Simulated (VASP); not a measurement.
**MgB2: accuracy against cost in the precision settings and k-mesh**

How sensitive are energy and pressure of MgB2 to the precision settings and k-mesh? The series runs use LDA. The precision settings tried: PREC = Low; PREC = Medium; PREC = Normal; PREC = Single; PREC = Accurate; LREAL = Auto; ADDGRID = .TRUE.; LASPH = .TRUE.. The k-mesh tried: 2 2 2; 3 3 3; 4 4 3; 6 6 4; 7 7 6; 10 10 8; 12 12 9; 15 15 12. The start is a cell from a database of measured crystal structures.

Program: VASP 6.6.1. Level of theory: LDA; plane waves and PAW (Mg, B). Results are calculated unless marked as measured.

**1. The structure**

Symmetry: P6/mmm, No. 191, hexagonal system. Conventional cell: a = 3.085 Å, b = 3.085 Å, c = 3.523 Å, α = 90.00°, β = 90.00°, γ = 120.00°. Nearest to Mg lie 12 B at 2.51 Å. Nearest to B lie 3 B at 1.78 Å and 6 Mg at 2.51 Å. Farther neighbours are not listed.

As a file:

```xyz
3
Lattice="3.0850 0.0000 0.0000 -1.5425 2.6717 0.0000 0.0000 0.0000 3.5230" Properties=species:S:1:pos:R:3 pbc="T T T"
Mg    0.0000    0.0000    0.0000
B     0.0000    1.7811    1.7615
B     1.5425    0.8906    1.7615
```

**2. Precision settings: PREC = Low**

PREC sets the FFT grids, and LREAL, ADDGRID and LASPH trade speed for accuracy. LDA, the lowest rung, knows the local density alone.

Input file INCAR:

```
SYSTEM = MgB2
PREC = Low
ENCUT = 420
EDIFF = 1E-06
NELM = 100
ISMEAR = -1
SIGMA = 0.05
LREAL = .FALSE.
ALGO = Normal
GGA = CA
NBANDS = 10
LORBIT = 11
LWAVE = .FALSE.
LCHARG = .FALSE.
KPAR = 4
ISIF = 2
```

Input file POSCAR:

```
MgB2
1.0
    3.0850000000      0.0000000000      0.0000000000
   -1.5425000000      2.6716883707      0.0000000000
    0.0000000000      0.0000000000      3.5230000000
Mg B
1 2
Direct
    0.0000000000      0.0000000000      0.0000000000
    0.3333333333      0.6666666667      0.5000000000
    0.6666666667      0.3333333333      0.5000000000
```

Input file KPOINTS:

```
Automatic mesh
0
Gamma
8 8 6
0 0 0
```

The projector-augmented-wave data sets are Mg and B (PBE family, release 64).

Command:

```bash
$ mpirun -np 4 vasp_std
```

The log of the run:

```text
[banner, memory and clock lines left out]
running    4 mpi-ranks, on    1 nodes
 distrk:  each k-point on    1 cores,    4 groups
 distr:  one band on    1 cores,    1 groups

 POSCAR found type information on POSCAR MgB
 POSCAR found :  2 types and       3 ions
|                                                                             |
|               ----> ADVICE to this user running VASP <----                  |
|                                                                             |
|     You enforced a specific xc type in the INCAR file but a different       |
|     [... a line on the potential file left out ...]
|     I HOPE YOU KNOW WHAT YOU ARE DOING!                                     |
|                                                                             |

 LDA part: xc-table for (Slater(with rela. corr.)+CA(PZ))
 , standard interpolation
 POSCAR, INCAR and KPOINTS ok, starting setup
 FFT: planning ... GRIDC
 FFT: planning ... GRID_SOFT
 FFT: planning ... GRID
 WAVECAR not read
 entering main loop
       N       E                     dE             d eps       ncg     rms          rms(c)
DAV:   1    -0.231215663592E+01   -0.23122E+01   -0.34564E+03   880   0.561E+02
DAV:   2    -0.182680299636E+02   -0.15956E+02   -0.15287E+02  1032   0.948E+01
DAV:   3    -0.186254602723E+02   -0.35743E+00   -0.35559E+00  1062   0.121E+01
DAV:   4    -0.186262376326E+02   -0.77736E-03   -0.77728E-03  1002   0.594E-01
DAV:   5    -0.186262403330E+02   -0.27004E-05   -0.27005E-05  1016   0.333E-02    0.515E+00
DAV:   6    -0.171709955045E+02    0.14552E+01   -0.20870E+00   886   0.691E+00    0.238E+00
DAV:   7    -0.169237147508E+02    0.24728E+00   -0.10150E+00   898   0.481E+00    0.726E-01
DAV:   8    -0.169261543522E+02   -0.24396E-02   -0.10241E-01   862   0.177E+00    0.437E-01
DAV:   9    -0.169167049860E+02    0.94494E-02   -0.22595E-02   884   0.708E-01    0.539E-02
DAV:  10    -0.169166765631E+02    0.28423E-04   -0.78908E-04  1006   0.175E-01    0.202E-02
DAV:  11    -0.169166746075E+02    0.19555E-05   -0.44458E-05   906   0.380E-02    0.814E-03
DAV:  12    -0.169166706827E+02    0.39249E-05   -0.15814E-05   906   0.189E-02    0.134E-03
DAV:  13    -0.169166706211E+02    0.61572E-07   -0.23522E-07   526   0.350E-03
   1 F= -.16916671E+02 E0= -.16911525E+02  d E =-.102907E-01
```

It took 1.4 s on 4 MPI ranks of Intel Xeon Platinum 8488C (Sapphire Rapids), shared host; peak memory 0.39 GiB.

Lines that name or quote the potential files are left out of all logs, and their timing lines are given in words.

From OUTCAR (step 2):

```text
ion  position               nearest neighbor table
   1  0.000  0.000  0.000-   2 2.51   3 2.51   2 2.51   3 2.51   3 2.51   3 2.51   2 2.51   2 2.51
                             3 2.51   3 2.51   2 2.51   2 2.51
   2  0.333  0.667  0.500-   3 1.78   3 1.78   3 1.78   1 2.51   1 2.51   1 2.51   1 2.51   1 2.51
                             1 2.51
   3  0.667  0.333  0.500-   2 1.78   2 1.78   2 1.78   1 2.51   1 2.51   1 2.51   1 2.51   1 2.51
                             1 2.51

  LATTYP: Found a hexagonal cell.
 ALAT       =     3.0850000000
 C/A-ratio  =     1.1419773096

 Subroutine GETGRP returns: Found 24 space group operations
 (whereof 24 operations were pure point group operations)

The static configuration has the point symmetry D_6h.

 Found     40 irreducible k-points:

   k-points           NKPTS =     40   k-points in BZ     NKDIM =     40   number of bands    NBANDS=     10

   dimension x,y,z NGX =    16 NGY =   16 NGZ =   18
   dimension x,y,z NGXF=    18 NGYF=   18 NGZF=   20

   ENCUT  =  420.0 eV  30.87 Ry    5.56 a.u.   5.16  5.16  5.89*2*pi/ulx,y,z

   NELECT =       8.0000    total number of electrons

 k-points in reciprocal lattice and weights: Automatic mesh
   0.00000000  0.00000000  0.00000000       0.003
   0.12500000  0.00000000  0.00000000       0.016
   0.25000000  0.00000000  0.00000000       0.016
   0.37500000  0.00000000  0.00000000       0.016
   0.50000000  0.00000000  0.00000000       0.008
   0.12500000  0.12500000  0.00000000       0.016
   0.25000000  0.12500000  0.00000000       0.031
   0.37500000  0.12500000  0.00000000       0.031
   0.25000000  0.25000000  0.00000000       0.016
[...]
0.25000000  0.25000000  0.50000000       0.016
   0.37500000  0.25000000  0.50000000       0.016

 average (electrostatic) potential at core
       1 -35.2222       2 -26.2023       3 -26.2023

 E-fermi :   5.0369

 k-point     1 :       0.0000    0.0000    0.0000
  band No.  band energies     occupation
      1      -7.2462      2.00000
      2       2.1140      2.00000
      3       5.3993      0.00142
      4       5.3993      0.00142
      5       6.6994      0.00000
      6      11.3194      0.00000
      7      11.3195      0.00000
    ...

 k-point     2 :       0.1250    0.0000    0.0000
  band No.  band energies     occupation
      1      -6.9765      2.00000
      2       2.3774      2.00000
      3       4.1609      2.00000
      4       4.8249      1.97162
      5       6.9432      0.00000
      6      11.0858      0.00000
      7      12.4336      0.00000
      8      13.7918      0.00000
      9      13.9662      0.00000
    ...

 k-point     3 :       0.2500    0.0000    0.0000
  band No.  band energies     occupation
      1      -6.1745      2.00000
      2       1.7143      2.00000
      3       3.1521      2.00000
      4       3.8431      2.00000
      5       7.6608      0.00000
      6      10.4021      0.00000
      7      11.8181      0.00000
      8      14.2430      0.00000
      9      14.9643      0.00000
    ...

  Total       -1.2281395     -1.2281395     -1.2883472      0.0000000     -0.0000000      0.0000000
  in kB      -67.7648793    -67.7648793    -71.0869516      0.0000000     -0.0000000      0.0000000
  external PRESSURE =     -68.8722367 kB  Pullay stress =       0.0000000 kB

  energy-cutoff  :      420.00
  volume of cell :       29.04
      direct lattice vectors                 reciprocal lattice vectors
     3.085000000  0.000000000  0.000000000     0.324149109  0.187147575  0.000000000
    -1.542500000  2.671688371  0.000000000     0.000000000  0.374295150  0.000000000
     0.000000000  0.000000000  3.523000000     0.000000000  0.000000000  0.283848992

 POSITION                                       TOTAL-FORCE (eV/Angst)
 -----------------------------------------------------------------------------------
      0.00000      0.00000      0.00000         0.000000      0.000000     -0.000000
     -0.00000      1.78113      1.76150         0.000000     -0.000000     -0.000000
      1.54250      0.89056      1.76150        -0.000000      0.000000      0.000000
 -----------------------------------------------------------------------------------
    total drift:                                0.000000      0.000000     -0.000000

  FREE ENERGIE OF THE ION-ELECTRON SYSTEM (eV)
  ---------------------------------------------------
  free  energy   TOTEN  =       -16.9166706211 eV

  energy  without entropy=      -16.9063799389  energy(sigma->0) =      -16.91152528

 total charge
# of ion       s       p       d       tot
------------------------------------------
    1        0.162   0.181   0.058   0.401
    2        0.675   1.230   0.000   1.905
    3        0.675   1.230   0.000   1.905
--------------------------------------------------
tot          1.512   2.641   0.058   4.210

[... 3 further parts left out ...]
```

The k-mesh is coarse for a metal. The PAW data sets were made with PBE, though LDA sets exist; this is a small mismatch.

Numbers from this step:

```
SCF cycles              : 13
electrons               : 8
bands                   : 10
irreducible k-points    : 40
symmetry operations     : 24
free energy (TOTEN)     : -16.92 eV
energy at zero smearing : -16.91 eV
Fermi energy            : 5.037 eV
pressure                : -6.887 GPa
metallic                : yes
```

The series starts at -5.6372 eV an atom and -6.89 GPa, after 13 cycles in 1.4 s.

**3. Precision settings: PREC = Medium**

INCAR: that of step 2 with these lines changed.

```diff
@@ -1,3 +1,3 @@
 SYSTEM = MgB2
-PREC = Low
+PREC = Medium
 ENCUT = 420
```

POSCAR is that of step 2.

KPOINTS is that of step 2.

Command:

```bash
$ mpirun -np 4 vasp_std
```

The log of the run:

```text
[banner, memory and clock lines left out]
running    4 mpi-ranks, on    1 nodes
[...]
[... a notice as in an earlier step ...]

 LDA part: xc-table for (Slater(with rela. corr.)+CA(PZ))
 , standard interpolation
 POSCAR, INCAR and KPOINTS ok, starting setup
[...]
entering main loop
       N       E                     dE             d eps       ncg     rms          rms(c)
DAV:   1    -0.231213019331E+01   -0.23121E+01   -0.34564E+03   880   0.561E+02
DAV:   2    -0.182680266183E+02   -0.15956E+02   -0.15287E+02  1032   0.948E+01
DAV:   3    -0.186254542576E+02   -0.35743E+00   -0.35558E+00  1062   0.121E+01
DAV:   4    -0.186262316053E+02   -0.77735E-03   -0.77726E-03  1002   0.594E-01
[...]
DAV:  11    -0.169167157325E+02    0.19557E-05   -0.44478E-05   906   0.380E-02    0.814E-03
DAV:  12    -0.169167118068E+02    0.39257E-05   -0.15818E-05   906   0.189E-02    0.134E-03
DAV:  13    -0.169167117450E+02    0.61771E-07   -0.23527E-07   526   0.350E-03
   1 F= -.16916712E+02 E0= -.16911567E+02  d E =-.102903E-01
```

It took 1.4 s on 4 MPI ranks; peak memory 0.4 GiB.

From OUTCAR (step 3):

```text
  Total       -1.2279328     -1.2279328     -1.2875515      0.0000000      0.0000000      0.0000000
  in kB      -67.7534762    -67.7534762    -71.0430451      0.0000000      0.0000000      0.0000000
  external PRESSURE =     -68.8499991 kB  Pullay stress =       0.0000000 kB

 POSITION                                       TOTAL-FORCE (eV/Angst)
 -----------------------------------------------------------------------------------
      0.00000      0.00000      0.00000        -0.000000      0.000000     -0.000000
     -0.00000      1.78113      1.76150        -0.000000      0.000000     -0.000000
      1.54250      0.89056      1.76150         0.000000      0.000000      0.000000
 -----------------------------------------------------------------------------------
    total drift:                                0.000000      0.000000      0.000000

  FREE ENERGIE OF THE ION-ELECTRON SYSTEM (eV)
  ---------------------------------------------------
  free  energy   TOTEN  =       -16.9167117450 eV

  energy  without entropy=      -16.9064214510  energy(sigma->0) =      -16.91156660

[... 2 parts as in an earlier step ...]

[... 1 further part left out ...]
[key lines of the parts left out:]
E-fermi :   5.0370
```

Against the first of the series the energy moves by -0.01 meV an atom while the pressure stays within 0.01 GPa, after 13 cycles in 1.4 s.

**4. Precision settings: PREC = Normal**

INCAR: that of step 3 with these lines changed.

```diff
@@ -1,3 +1,3 @@
 SYSTEM = MgB2
-PREC = Medium
+PREC = Normal
 ENCUT = 420
```

POSCAR is that of step 3.

KPOINTS is that of step 3.

Command:

```bash
$ mpirun -np 4 vasp_std
```

The log of the run:

```text
[... set-up lines as in an earlier step ...]
 entering main loop
       N       E                     dE             d eps       ncg     rms          rms(c)
DAV:   1    -0.231213529020E+01   -0.23121E+01   -0.34564E+03   880   0.561E+02
DAV:   2    -0.182680331641E+02   -0.15956E+02   -0.15287E+02  1032   0.948E+01
DAV:   3    -0.186254607437E+02   -0.35743E+00   -0.35558E+00  1062   0.121E+01
DAV:   4    -0.186262380926E+02   -0.77735E-03   -0.77726E-03  1002   0.594E-01
[...]
DAV:  11    -0.169167207348E+02    0.19559E-05   -0.44478E-05   906   0.380E-02    0.814E-03
DAV:  12    -0.169167168095E+02    0.39253E-05   -0.15818E-05   906   0.189E-02    0.134E-03
DAV:  13    -0.169167167479E+02    0.61576E-07   -0.23525E-07   526   0.350E-03
   1 F= -.16916717E+02 E0= -.16911572E+02  d E =-.102902E-01
```

It took 1.4 s on 4 MPI ranks; peak memory 0.43 GiB; 3.1 s of CPU time.

From OUTCAR (step 4):

```text
  Total       -1.2278775     -1.2278775     -1.2880055      0.0000000     -0.0000000     -0.0000000
  in kB      -67.7504244    -67.7504244    -71.0680954      0.0000000     -0.0000000     -0.0000000
  external PRESSURE =     -68.8563147 kB  Pullay stress =       0.0000000 kB

 POSITION                                       TOTAL-FORCE (eV/Angst)
 -----------------------------------------------------------------------------------
      0.00000      0.00000      0.00000         0.000000      0.000000     -0.000000
     -0.00000      1.78113      1.76150        -0.000000      0.000000     -0.000000
      1.54250      0.89056      1.76150         0.000000      0.000000      0.000000
 -----------------------------------------------------------------------------------
    total drift:                               -0.000000      0.000000      0.000000

  FREE ENERGIE OF THE ION-ELECTRON SYSTEM (eV)
  ---------------------------------------------------
  free  energy   TOTEN  =       -16.9167167479 eV

  energy  without entropy=      -16.9064265374  energy(sigma->0) =      -16.91157164

[... 2 parts as in an earlier step ...]

[... 1 further part left out ...]
[key lines of the parts left out:]
E-fermi :   5.0370
```

Against the first of the series the energy moves by -0.02 meV an atom while the pressure stays within 0.01 GPa, after 13 cycles in 1.4 s.

**5. Precision settings: PREC = Single**

INCAR: that of step 4 with these lines changed.

```diff
@@ -1,3 +1,3 @@
 SYSTEM = MgB2
-PREC = Normal
+PREC = Single
 ENCUT = 420
```

POSCAR is that of step 4.

KPOINTS is that of step 4.

Command:

```bash
$ mpirun -np 4 vasp_std
```

The log of the run:

```text
[... set-up lines as in an earlier step ...]
 entering main loop
       N       E                     dE             d eps       ncg     rms          rms(c)
DAV:   1    -0.231209140659E+01   -0.23121E+01   -0.34564E+03   880   0.561E+02
DAV:   2    -0.182680644911E+02   -0.15956E+02   -0.15287E+02  1032   0.948E+01
DAV:   3    -0.186254826775E+02   -0.35742E+00   -0.35557E+00  1062   0.121E+01
DAV:   4    -0.186262600288E+02   -0.77735E-03   -0.77727E-03  1002   0.594E-01
[...]
DAV:  11    -0.169167368073E+02    0.19561E-05   -0.44476E-05   906   0.380E-02    0.814E-03
DAV:  12    -0.169167328827E+02    0.39246E-05   -0.15816E-05   906   0.189E-02    0.134E-03
DAV:  13    -0.169167328206E+02    0.62073E-07   -0.23525E-07   526   0.350E-03
   1 F= -.16916733E+02 E0= -.16911588E+02  d E =-.102905E-01
```

Wall time 1.6 s (4 MPI ranks); peak memory 0.4 GiB.

From OUTCAR (step 5):

```text
  Total       -1.2279378     -1.2279378     -1.2878835      0.0000000      0.0000000      0.0000000
  in kB      -67.7537493    -67.7537493    -71.0613664      0.0000000      0.0000000      0.0000000
  external PRESSURE =     -68.8562884 kB  Pullay stress =       0.0000000 kB

 POSITION                                       TOTAL-FORCE (eV/Angst)
 -----------------------------------------------------------------------------------
      0.00000      0.00000      0.00000         0.000000      0.000000      0.000000
     -0.00000      1.78113      1.76150         0.000000     -0.000000      0.000000
      1.54250      0.89056      1.76150        -0.000000      0.000000      0.000000
 -----------------------------------------------------------------------------------
    total drift:                                0.000000      0.000000      0.000000

  FREE ENERGIE OF THE ION-ELECTRON SYSTEM (eV)
  ---------------------------------------------------
  free  energy   TOTEN  =       -16.9167328206 eV

  energy  without entropy=      -16.9064423487  energy(sigma->0) =      -16.91158758

[... 2 parts as in an earlier step ...]

[... 1 further part left out ...]
[key lines of the parts left out:]
E-fermi :   5.0370
```

Against the first of the series the energy moves by -0.02 meV an atom while the pressure stays within 0.01 GPa, after 13 cycles in 1.6 s.

**6. Precision settings: PREC = Accurate**

INCAR: that of step 5 with these lines changed.

```diff
@@ -1,3 +1,3 @@
 SYSTEM = MgB2
-PREC = Single
+PREC = Accurate
 ENCUT = 420
```

POSCAR is that of step 5.

KPOINTS is that of step 5.

Command:

```bash
$ mpirun -np 4 vasp_std
```

The log of the run:

```text
[... set-up lines as in an earlier step ...]
 entering main loop
       N       E                     dE             d eps       ncg     rms          rms(c)
DAV:   1    -0.231210464480E+01   -0.23121E+01   -0.34564E+03   880   0.561E+02
DAV:   2    -0.182680805110E+02   -0.15956E+02   -0.15287E+02  1032   0.948E+01
DAV:   3    -0.186254985632E+02   -0.35742E+00   -0.35557E+00  1062   0.121E+01
DAV:   4    -0.186262759160E+02   -0.77735E-03   -0.77727E-03  1002   0.594E-01
[...]
DAV:  11    -0.169167494998E+02    0.19572E-05   -0.44485E-05   906   0.380E-02    0.814E-03
DAV:  12    -0.169167455757E+02    0.39240E-05   -0.15817E-05   906   0.189E-02    0.134E-03
DAV:  13    -0.169167455133E+02    0.62398E-07   -0.23526E-07   526   0.350E-03
   1 F= -.16916746E+02 E0= -.16911600E+02  d E =-.102902E-01
```

The job ended after 1.8 s (4 MPI ranks; peak memory 0.46 GiB; 5.2 s of CPU time).

From OUTCAR (step 6):

```text
  Total       -1.2278818     -1.2278818     -1.2879938      0.0000000      0.0000000      0.0000000
  in kB      -67.7506612    -67.7506612    -71.0674529      0.0000000      0.0000000      0.0000000
  external PRESSURE =     -68.8562584 kB  Pullay stress =       0.0000000 kB

 POSITION                                       TOTAL-FORCE (eV/Angst)
 -----------------------------------------------------------------------------------
      0.00000      0.00000      0.00000         0.000000      0.000000      0.000000
     -0.00000      1.78113      1.76150         0.000000     -0.000000     -0.000000
      1.54250      0.89056      1.76150        -0.000000      0.000000      0.000000
 -----------------------------------------------------------------------------------
    total drift:                                0.000000     -0.000000      0.000000

  FREE ENERGIE OF THE ION-ELECTRON SYSTEM (eV)
  ---------------------------------------------------
  free  energy   TOTEN  =       -16.9167455133 eV

  energy  without entropy=      -16.9064552744  energy(sigma->0) =      -16.91160039

[... 2 parts as in an earlier step ...]

[... 1 further part left out ...]
[key lines of the parts left out:]
E-fermi :   5.0370
```

Against the first of the series the energy moves by -0.03 meV an atom while the pressure stays within 0.01 GPa, after 13 cycles in 1.8 s.

(Continued in part 2 of 3.)

[Lines on the potential files, build, host, timing and source positions are cut from VASP's logs without a mark.]

[Logs are printed without paths, hosts, clocks, repeated set-up lines and the standing remarks that a program may print on its own settings, such as how far it seeks lower states.]

[Hosts, paths, dates, database ids (printed as entryN), source tags and the programs' standing remarks are cut or masked in the printed files.]

[A measured line is paired with the nearest computed mode of its activity, which favours agreement.]

[In band tables of VASP the shares of atoms and orbitals are scaled to a sum of 1 inside the atoms' spheres.]
